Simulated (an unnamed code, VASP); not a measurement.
**Cross-check of InF between VASP and the unnamed code**

One calculation is typed for both programs; each brings its own data sets and cutoff. How far apart do they land? The cell is generated by rule, not measured, and may not be a known phase. The cell is taken from a series of runs on this material, whose earlier steps may have relaxed, scaled, displaced or heated it; both programs get it as it stands.

Calculated with the unnamed code; plane waves, with VASP 6.6.1 beside it; relaxation of cell and atoms at LDA.

The structure was built from a prototype and need not be the compound's stable phase.

## 1. Set-up

Symmetry: P6_3/mmc, No. 194, hexagonal system. The conventional cell has a = 3.177 Å, b = 3.177 Å, c = 7.537 Å, α = 90.00°, β = 90.00°, γ = 120.00°. Nearest to In lie 6 F at 2.63 Å. F has 6 In at 2.63 Å nearest. Farther neighbours and most contacts between anions are not listed.

## 2. The unnamed code: relaxation of cell and atoms, LDA

The unnamed code runs on its default PAW (the set named soft_2) files.

The relaxed volume is the usual yardstick between codes: its relative difference is about their pressure difference at one cell divided by the bulk modulus.

input.yaml reads:

```yaml
crystal:
  lattice:
    - [3.1770540376, 0.0, 0.0]
    - [-1.5885270188, 2.7514095057, 0.0]
    - [0.0, 0.0, 7.5366905045]
  atoms:
    - { symbol: In, position: [0.0, 0.0, 0.0] }
    - { symbol: In, position: [0.0, 0.0, 0.5] }
    - { symbol: F, position: [0.3333333333, 0.6666666667, 0.25] }
    - { symbol: F, position: [0.6666666667, 0.3333333333, 0.75] }
kpoints:
  mp_grid: { grid: [15, 15, 6] }
hamiltonian:
  xc: lda
scf:
  occupations: { method: methfessel_paxton, width: 0.2 }
output:
  forces: true
  stress: true
  eigenvalues: true
  write_density: true
  write_potential: true
  elf: true
  volumetric_format: npy
relax:
  adjacent_minimum: "off"
  f_tol: 0.001
  max_steps: 60
  cell: { stress_tol: 0.01 }
```

On the command line:

```sh
$ dft run input.yaml --threads 4 --pin off --max-ram 7168MiB --backend cpu --events-out ev --progress --plain --runs-dir out
```

Numbers of over 12 decimals in the logs are rounded to 6 here.

Output:

```text
Engine: dft, aarch64-unknown-linux-gnu
Pseudopotentials: kind: paw
Pseudopotential: In, paw, valence charge 13, recommended cutoff 420 eV (normal), In.paw
Pseudopotential: F, paw, valence charge 7, recommended cutoff 420 eV (normal), F.paw
Functional definition: SPW92
  exchange = slater_x
  correlation = pw_c
Crystal: 4 atoms, lattice volume = 65.881 Å³
Basis set: ecut = 420 eV, 1321 PW (Γ)
Bands: 24, of which v1, the nominal top of the filled ones, is band 20 counted from 1 (19 counted from 0)
Symmetry: 24 space group operations
Space group: P63/mmc (ITA 194), of the structure as read, at distance tolerance 4.0e-5 Å
k-points: 108 of 1350
Non-local potential: In, projectors of the file, l = 0: 2, l = 1: 2, l = 2: 2, l = 3: 2
Non-local potential: F, projectors of the file, l = 0: 2, l = 1: 2, l = 2: 1
PAW form: soft (Blöchl's): semilocal exchange-correlation on the pseudo side does not see the compensation charge
PAW frozen core: In, regenerated for the run's functional, and the local potential with it (the file was generated under x = pbe(κ = 0.804, μ = 0.219515), c = pbe(β = 0.066725))
PAW frozen core: F, regenerated for the run's functional, and the local potential with it (the file was generated under x = pbe(κ = 0.804, μ = 0.219515), c = pbe(β = 0.066725))
PAW one-centre angular grid: In, 590 points (default); XC on 64 Gauss nodes
PAW one-centre angular grid: F, 110 points (default); XC on 64 Gauss nodes
Initial density: superposition of atomic densities (neutral atoms: chi_scale 0, normalization atom), corrected by the library's trained network
Initial wavefunctions: pseudopotential atomic-orbital guess
Functional: x = slater, c = lda
SCF iter   1: F=—  HF=-12502.161439 eV  |F-HF|=—  |Δ(HF+E_count)|=         —  Δρ=2.22e-2  dr2=2.48e-1  ethr=1.77e-3  ⟨swp⟩=5.2  Hψ=10723  notcnv=0
preconditioner: auto → LDOS  [metal: Δε(μ)=0.065 eV  Ē_g=15.132 eV  σ=0.200 eV  W_gap=0.27  n_scr=24 (ndim 8)  ℏωp=28.9 eV  f_vac=0.013  D(μ)=0.35/eV (n_scr^D=2)  β→1.0]
SCF iter   2: F=—  HF=-12502.201493 eV  |F-HF|=—  |Δ(HF+E_count)|=   4.01e-2  S|Δr|=    0.00e0  Δρ=3.04e-2  dr2=3.73e-1  ethr=6.20e-4  ⟨swp⟩=2.0  Hψ=6045  notcnv=0
preconditioner: auto → Kerker (q_TF=auto, 2.511 Å⁻¹)  [metal: Δε(μ)=0.102 eV  Ē_g=15.463 eV  σ=0.200 eV  W_gap=0.39  n_scr=24 (ndim 8)  ℏωp=28.9 eV  f_vac=0.007  D(μ)=0.27/eV (n_scr^D=2)  β→0.5]
SCF iter   3: F=—  HF=-12502.101602 eV  |F-HF|=—  |Δ(HF+E_count)|=   9.99e-2  S|Δr|=    0.00e0  Δρ=6.32e-3  dr2=1.31e-2  ethr=6.20e-4  ⟨swp⟩=2.0  Hψ=4999  notcnv=0
SCF iter   4: F=—  HF=-12502.097770 eV  |F-HF|=—  |Δ(HF+E_count)|=   3.83e-3  S|Δr|=    0.00e0  Δρ=4.80e-4  dr2=2.39e-4  ethr=3.28e-5  ⟨swp⟩=2.0  Hψ=5347  notcnv=0
SCF iter   5: F=—  HF=-12502.097705 eV  |F-HF|=—  |Δ(HF+E_count)|=   6.50e-5  S|Δr|=    0.00e0  Δρ=1.40e-4  dr2=1.60e-5  ethr=5.96e-7  ⟨swp⟩=2.0  Hψ=3211  notcnv=0
SCF iter   6: F=—  HF=-12502.097694 eV  |F-HF|=—  |Δ(HF+E_count)|=   1.12e-5  S|Δr|=    0.00e0  Δρ=4.23e-5  dr2=2.42e-6  ethr=4.00e-8  ⟨swp⟩=2.5  Hψ=4821  notcnv=0
SCF iter   7: F=—  HF=-12502.097693 eV  |F-HF|=—  |Δ(HF+E_count)|=   8.71e-7  S|Δr|=    0.00e0  Δρ=1.67e-5  dr2=2.64e-7  ethr=6.05e-9  ⟨swp⟩=2.1  Hψ=4521  notcnv=0
SCF iter   8: F=-12502.097693 eV  HF=-12502.097693 eV  |F-HF|=9.69e-9  |Δ(HF+E_count)|=   4.72e-8  S|Δr|=    0.00e0  Δρ=4.54e-6  dr2=1.88e-8  ethr=2.50e-10  ⟨swp⟩=8.3  Hψ=16477  notcnv=0
SCF 1 converged in 8 iterations: F = -12502.097693 eV  dr2 = 1.88e-8
  greatest PAW one-centre occupation: 0.985 electrons in one spin orbital (limit 2), on the In atom at site 1 (counted from 0), in its partial waves of l = 2
relax step   1: F+E_penalty+E_count = -12502.09769261 eV  Δ(F+E_penalty+E_count) = +0.000e0 eV  max|allowed force component| = 9.252e-18 eV/Å  Δτ_max = 0.0000 Å  P = +0.005 GPa  Ω = 65.881 Å³  (8 SCF iters, dr2 threshold 1.00e-7 eV, accepted)
[...]
relax step   2: F+E_penalty+E_count = -12502.09764064 eV  Δ(F+E_penalty+E_count) = +5.197e-5 eV  max|allowed force component| = 4.626e-17 eV/Å  Δτ_max = 0.0000 Å  P = +0.003 GPa  Ω = 65.896 Å³  energy of the carried Pulay correction = -5.329e-5 eV  (6 SCF iters, dr2 threshold 3.17e-10 eV, accepted)
[...]
relax step   3: F+E_penalty+E_count = -12502.09767535 eV  Δ(F+E_penalty+E_count) = -3.471e-5 eV  max|allowed force component| = 3.701e-17 eV/Å  Δτ_max = 0.0000 Å  P = +0.004 GPa  Ω = 65.896 Å³  stress off target by 5.31e-3 GPa  SCF on the basis re-selected at this cell (its energy is not comparable with the rows above)  (6 SCF iters)
basis re-selected at this cell: Δ(F+E_penalty+E_count) = -3.471e-5 eV, ΔP = +0.001 GPa vs the last step (what re-selecting the basis moved, of the pressure what is left beyond the Pulay correction that the steps carried, after the strain that the cell walked since its last selection, with what the two solves' SCF thresholds leave and, on support functions, any second-order correction that the steps lacked; it is no m [...]
SCF converged after 6 iterations
Stability not checked: this state was not tested for a lower state beside it, because cold or Methfessel-Paxton smearing, or corrected tetrahedra, fill the levels in a way that the test cannot read (fill_not_monotonic; see scf.lower_state_search)
Free energy (F): -12502.097675 eV
Harris-Foulkes:  -12502.097675 eV  (|F-HF|=7.28e-12)
Internal energy: -12502.097871 eV  (E = F + TS)
E sigma→0 (E₀):  -12502.097724 eV
Entropy (-TS):   0.000195 eV (0.049 meV/atom)
Fermi energy:    8.863653 eV
--- Per-component energies (eV) ---
  E_band       = -92.028407
  E_kinetic    = 892.377998
  E_local      = -3065.363334  (includes V_loc(G=0)·N_el)
  E_nonlocal   = 890.750690
  E_hartree    = 1161.909863
  E_xc         = -584.735463
  E_vxc        = -405.725515  (∫ρ·V_xc dr)
  E_paw        = -8397.858782  (= ΣΔE_a)
  E_vpaw       = -727.892054  (= ΣTr[D̂ρ^β])
  E_aug_tail   = 0.004097  (compensation charges beyond the density's cutoff)
  E_ewald      = -3399.978514
  E_core_change = 0.795576  (= ΣΔE_core)
  E_smearing   = 0.000195  (= −TS)
  E_closure    = -0.000000  (closes the sum)
  Σ components = -12502.097675   (vs F -12502.097675, Δ=0.00e0)
--- Forces (eV/Å), atoms counted from 1 ---
  atom   1  In    -0.00000000    -0.00000000     0.00000000
  atom   2  In     0.00000000    -0.00000000     0.00000000
  atom   3  F     -0.00000000    -0.00000000     0.00000000
  atom   4  F      0.00000000     0.00000000     0.00000000
  max |Σ_I F_I| component: 9.25e-18 eV/Å
--- Stress (GPa, compression-positive) ---
        0.005310       0.000000       0.000000
        0.000000       0.005310       0.000000
        0.000000       0.000000       0.002615
  P = ⅓ Tr σ = 0.0044 GPa (0.044 kbar)
--- Band table (eV; the first three rows and the last of 108) ---
  k-point 0: bands = [... 16 lower, 4.7332, 4.8391, 4.8391, 7.2733, 9.6422, 14.8483, 17.3978, 20.0009]
  k-point 1: bands = [... 16 lower, 4.7405, 4.8328, 4.8328, 6.8937, 10.0598, 14.2398, 18.0798, 20.0517]
  k-point 2: bands = [... 16 lower, 4.7601, 4.8133, 4.8133, 6.1220, 10.9490, 13.1402, 19.3845, 20.1992]
  k-point 107: bands = [... 16 lower, 4.0940, 4.0940, 8.8092, 8.8092, 9.9718, 9.9718, 11.3754, 11.3754]
--- Relaxed structure (2 steps of the walk, 2 accepted, 1 SCFs on fresh bases) ---
  F+E_penalty+E_count = -12502.09767535 eV   max|allowed force component| = 3.701e-17 eV/Å   (the final SCF, on the basis selected at the relaxed cell)
  cell:  # Å, volume = 65.8964 Å³
    - [3.177682, 0.0, 0.0]
    - [-1.588841, 2.751953, 0.0]
    - [0.0, 0.0, 7.535464]
  atoms:
    - { symbol: In, position: [0, 0, 0.0] }
    - { symbol: In, position: [0, 0, 0.5] }
    - { symbol: F, position: [0.333333, 0.666667, 0.25] }
    - { symbol: F, position: [0.666667, 0.333333, 0.75] }
```

Run time: 6.8 s. Hardware: 4 threads of Arm Neoverse V2, shared host; peak memory 0.46 GiB.

The column dr2 measures how far the density is from self-consistency, as an energy; F and HF (Harris–Foulkes) agree once it is small.

## 3. VASP: relaxation of cell and atoms, LDA

The same cell, functional (in two slightly different forms), mesh and smearing now go to VASP, with its own data sets and cutoff.

Lines of VASP's logs that name or quote its potential files are left out.

INCAR reads:

```
SYSTEM = InF
PREC = Accurate
ENCUT = 600
EDIFF = 1E-07
NELM = 120
ISMEAR = 1
SIGMA = 0.2
LREAL = .FALSE.
ALGO = Normal
GGA = PW92
NBANDS = 26
LORBIT = 11
LWAVE = .FALSE.
LCHARG = .FALSE.
ISIF = 3
IBRION = 2
NSW = 80
EDIFFG = -0.005
LASPH = .TRUE.
GGA_COMPAT = .FALSE.
NELMIN = 4
KPAR = 2
```

POSCAR reads:

```
InF
1.0
    3.1770540000      0.0000000000      0.0000000000
   -1.5885270000      2.7514100000      0.0000000000
    0.0000000000      0.0000000000      7.5366910000
In F
2 2
Direct
    0.0000000000      0.0000000000      0.0000000000
    0.0000000000      0.0000000000      0.5000000000
    0.3333333333      0.6666666667      0.2500000000
    0.6666666667      0.3333333333      0.7500000000
```

KPOINTS reads:

```
Automatic mesh
0
Gamma
15 15 6
0 0 0
```

PAW data sets: In_d and F (LDA family, release 64).

On the command line:

```sh
$ mpirun -np 2 vasp_std
```

Output:

```text
[banner, memory and clock lines left out]
running    2 mpi-ranks, on    1 nodes
 distrk:  each k-point on    1 cores,    2 groups
 distr:  one band on    1 cores,    1 groups

 POSCAR found type information on POSCAR InF
 POSCAR found :  2 types and       4 ions
|                                                                             |
|               ----> ADVICE to this user running VASP <----                  |
|                                                                             |
|     You enforced a specific xc type in the INCAR file but a different       |
|     [... a line on the potential file left out ...]
|     I HOPE YOU KNOW WHAT YOU ARE DOING!                                     |
|                                                                             |

 LDA part: xc-table for (Slater(with rela. corr.)+PW92), standard interpolation
 POSCAR, INCAR and KPOINTS ok, starting setup
 FFT: planning ... GRIDC
 FFT: planning ... GRID_SOFT
 FFT: planning ... GRID
 WAVECAR not read
 entering main loop
       N       E                     dE             d eps       ncg     rms          rms(c)
DAV:   1     0.469317549235E+03    0.46932E+03   -0.21815E+04  5666   0.234E+03
DAV:   2     0.454915216356E+02   -0.42383E+03   -0.40848E+03  6020   0.529E+02
DAV:   3    -0.159364768281E+02   -0.61428E+02   -0.60286E+02  6358   0.204E+02
DAV:   4    -0.187128325656E+02   -0.27764E+01   -0.27594E+01  7090   0.444E+01
DAV:   5    -0.187998776957E+02   -0.87045E-01   -0.87018E-01  7532   0.730E+00    0.802E+00
DAV:   6    -0.170919640028E+02    0.17079E+01   -0.73242E+00  7656   0.251E+01    0.624E+00
DAV:   7    -0.170516882307E+02    0.40276E-01   -0.67666E-01  5824   0.493E+00    0.176E+00
DAV:   8    -0.170182730248E+02    0.33415E-01   -0.74693E-02  6320   0.185E+00    0.748E-01
DAV:   9    -0.170033495307E+02    0.14923E-01   -0.18374E-02  8500   0.142E+00    0.195E-01
DAV:  10    -0.170031727451E+02    0.17679E-03   -0.43476E-03  7418   0.536E-01    0.156E-01
DAV:  11    -0.170032112788E+02   -0.38534E-04   -0.26410E-04  6976   0.130E-01    0.746E-02
DAV:  12    -0.170032049170E+02    0.63619E-05   -0.10037E-04  7882   0.759E-02    0.255E-02
DAV:  13    -0.170032032345E+02    0.16825E-05   -0.19608E-05  7742   0.308E-02    0.104E-02
DAV:  14    -0.170032029431E+02    0.29134E-06   -0.12264E-06  7818   0.906E-03    0.547E-03
DAV:  15    -0.170032029528E+02   -0.96979E-08   -0.11935E-07  3962   0.302E-03
   1 F= -.17003203E+02 E0= -.17003255E+02  d E =-.170032E+02
[...]
2 F= -.17003367E+02 E0= -.17003409E+02  d E =-.163621E-03
[...]
3 F= -.17003526E+02 E0= -.17003547E+02  d E =-.322938E-03
[...]
4 F= -.17003538E+02 E0= -.17003551E+02  d E =-.334802E-03
[...]
5 F= -.17003647E+02 E0= -.17003650E+02  d E =-.109227E-03
[...]
6 F= -.17003669E+02 E0= -.17003655E+02  d E =-.131372E-03
 curvature:  -1.20 expect dE=-0.232E-04 dE for cont linesearch -0.726E-05
 ZBRENT: interpolating
 opt :   1.4516  next Energy=   -17.003677 (dE=-0.140E-03)
 bond charge predicted
       N       E                     dE             d eps       ncg     rms          rms(c)
DAV:   1    -0.170038112636E+02   -0.14212E-03   -0.68429E-03  5928   0.682E-01    0.713E-02
DAV:   2    -0.170037291774E+02    0.82086E-04   -0.21865E-04  7420   0.193E-01    0.444E-02
DAV:   3    -0.170036825511E+02    0.46626E-04   -0.33867E-05  8042   0.815E-02    0.117E-02
DAV:   4    -0.170036795556E+02    0.29955E-05   -0.12704E-05  8166   0.319E-02    0.809E-03
DAV:   5    -0.170036796295E+02   -0.73951E-07   -0.83152E-07  5842   0.772E-03
   7 F= -.17003680E+02 E0= -.17003671E+02  d E =-.141875E-03
 curvature:  -1.38 expect dE=-0.105E-04 dE for cont linesearch -0.177E-07
 trial: gam= 0.18084 g(F)=  0.119E-43 g(S)=  0.763E-05 ort =-0.224E-05 (trialstep = 0.878E+00)
 search vector abs. value=  0.195E-04
 reached required accuracy - stopping structural energy minimisation
```

OUTCAR, selected parts (step 3):

```text
ion  position               nearest neighbor table
   1  0.000  0.000  0.000-   3 2.63   4 2.63   4 2.63   3 2.63   4 2.63   3 2.63   2 3.77   2 3.77

  LATTYP: Found a hexagonal cell.
 ALAT       =     3.1770540000
 C/A-ratio  =     2.3722262826

 Subroutine GETGRP returns: Found 24 space group operations
 (whereof 12 operations were pure point group operations)

The static configuration has the point symmetry D_3d.
 The point group associated with its full space group is D_6h.

 Found    108 irreducible k-points:

   k-points           NKPTS =    108   k-points in BZ     NKDIM =    108   number of bands    NBANDS=     26

   dimension x,y,z NGX =    28 NGY =   28 NGZ =   60
   dimension x,y,z NGXF=    56 NGYF=   56 NGZF=  120

   ENCUT  =  600.0 eV  44.10 Ry    6.64 a.u.   6.35  6.35 15.05*2*pi/ulx,y,z

   NELECT =      40.0000    total number of electrons

 k-points in reciprocal lattice and weights: Automatic mesh
   0.00000000  0.00000000  0.00000000       0.001
   0.06666667  0.00000000  0.00000000       0.004
   0.13333333  0.00000000  0.00000000       0.004
   0.20000000  0.00000000  0.00000000       0.004
   0.26666667  0.00000000  0.00000000       0.004
   0.33333333  0.00000000  0.00000000       0.004
   0.40000000  0.00000000  0.00000000       0.004
   0.46666667  0.00000000  0.00000000       0.004
   0.06666667  0.06666667  0.00000000       0.004
[...]
0.33333333  0.26666667  0.50000000       0.009
   0.33333333  0.33333333  0.50000000       0.001

 average (electrostatic) potential at core
       1 -94.3451       2 -94.3451       3 -73.1829       4 -73.1829

 E-fermi :   6.0842

 k-point     1 :       0.0000    0.0000    0.0000
  band No.  band energies     occupation
    ...
     16       1.9362      2.00000
     17       1.9362      2.00000
     18       2.0415      2.00000
     19       2.0415      2.00000
     20       4.4475      2.00000
     21       6.8334     -0.00000
     22      11.9901      0.00000
     23      14.5742      0.00000
     24      17.3734      0.00000
     25      17.3734      0.00000
    ...

 k-point     2 :       0.0667    0.0000    0.0000
  band No.  band energies     occupation
    ...
     16       1.9097      2.00000
     17       1.9217      2.00000
     18       1.9767      2.00000
     19       2.0293      2.00000
     20       4.4424      2.00000
     21       7.0243     -0.00000
     22      12.0024      0.00000
     23      14.6090      0.00000
     24      16.6379      0.00000
     25      17.1604      0.00000
    ...

 k-point     3 :       0.1333    0.0000    0.0000
  band No.  band energies     occupation
    ...
     16       1.5955      2.00000
     17       1.8786      2.00000
     18       1.9965      2.00000
     19       2.0830      2.00000
     20       4.4305      2.00000
     21       7.5365     -0.00000
     22      12.0202      0.00000
     23      14.2797      0.00000
     24      15.5068      0.00000
     25      15.5155      0.00000
    ...

  Total       -0.0135233     -0.0135233     -0.0163314      0.0000000      0.0000000      0.0000000
  in kB       -0.3311685     -0.3311686     -0.3999375      0.0000000      0.0000000      0.0000000
  external PRESSURE =      -0.3540916 kB  Pullay stress =       0.0000000 kB

  energy-cutoff  :      600.00
  volume of cell :       65.42
      direct lattice vectors                 reciprocal lattice vectors
     3.161134882  0.000000000  0.000000000     0.316342085  0.182640153  0.000000000
    -1.580567441  2.737623631  0.000000000    -0.000000000  0.365280307 -0.000000000
    -0.000000000  0.000000000  7.560074977     0.000000000  0.000000000  0.132273820

 POSITION                                       TOTAL-FORCE (eV/Angst)
 -----------------------------------------------------------------------------------
      0.00000      0.00000      0.00000        -0.000000     -0.000000      0.000000
     -0.00000      0.00000      3.78004        -0.000000     -0.000000      0.000000
     -0.00000      1.82508      1.89002         0.000000     -0.000000      0.000000
      1.58057      0.91254      5.67006        -0.000000      0.000000     -0.000000
 -----------------------------------------------------------------------------------
    total drift:                                0.000000     -0.000000      0.000000

  FREE ENERGIE OF THE ION-ELECTRON SYSTEM (eV)
  ---------------------------------------------------
  free  energy   TOTEN  =       -17.0036796295 eV

  energy  without entropy=      -17.0036549425  energy(sigma->0) =      -17.00367140

 reached required accuracy - stopping structural energy minimisation

 total charge
# of ion       s       p       d       tot
------------------------------------------
    1        1.072   0.324   9.875  11.271
    2        1.072   0.324   9.875  11.271
    3        1.739   4.273   0.000   6.012
    4        1.739   4.273   0.000   6.012
--------------------------------------------------
tot          5.622   9.194  19.750  34.566

[... 3 further parts left out ...]
```

CONTCAR:

```
InF
   1.00000000000000
     3.1611348815334850    0.0000000000000000    0.0000000000000000
    -1.5805674407667425    2.7376236310874473    0.0000000000000000
    -0.0000000000000000    0.0000000000000000    7.5600749767237021
  In              F
     2     2
Direct
     0.0000000000000000    0.0000000000000000    0.0000000000000000
     0.0000000000000000    0.0000000000000000    0.5000000000000000
     0.3333333332999970    0.6666666667000030    0.2500000000000000
     0.6666666667000030    0.3333333332999970    0.7500000000000000
```

## 4. Side by side

Known differences besides the potentials themselves: the cutoff is 420 eV in the unnamed code and 600 eV in VASP; VASP's log shows a relativistic correction to its local exchange, the unnamed code's none; the unnamed code adds a Pulay correction to the stress that steers its cell, VASP none. Total energies have different zeros and are not compared.

Both answers:

```csv
quantity,unnamed code,VASP,difference
volume (Å³),65.90,65.42,+0.72 %
"edge a after relaxation, in the typed setting (Å)",3.178,3.161,+0.53 %
"edge c after relaxation, in the typed setting (Å)",7.535,7.560,-0.33 %
```

## 5. What came out

```yaml
difference_in_volume_relaxation_of_cell_and_atoms_lda: 0.72 %
```

**Reading.** The difference in volume is 0.72 % (relaxation of cell and atoms, LDA), within the 1.2 % picked in this series as the mark of a large difference, as far as the stopping tolerances let one tell. How closely two codes agree says nothing of how well the functional describes the real material.

[Lines on the potential files, build, host, timing and source positions are cut from VASP's logs without a mark.]

[Logs are printed without paths, hosts, clocks, repeated set-up lines and the standing remarks that a program may print on its own settings, such as how far it seeks lower states.]

[Hosts, paths, dates, database ids (printed as entryN), source tags and the programs' standing remarks are cut or masked in the printed files.]
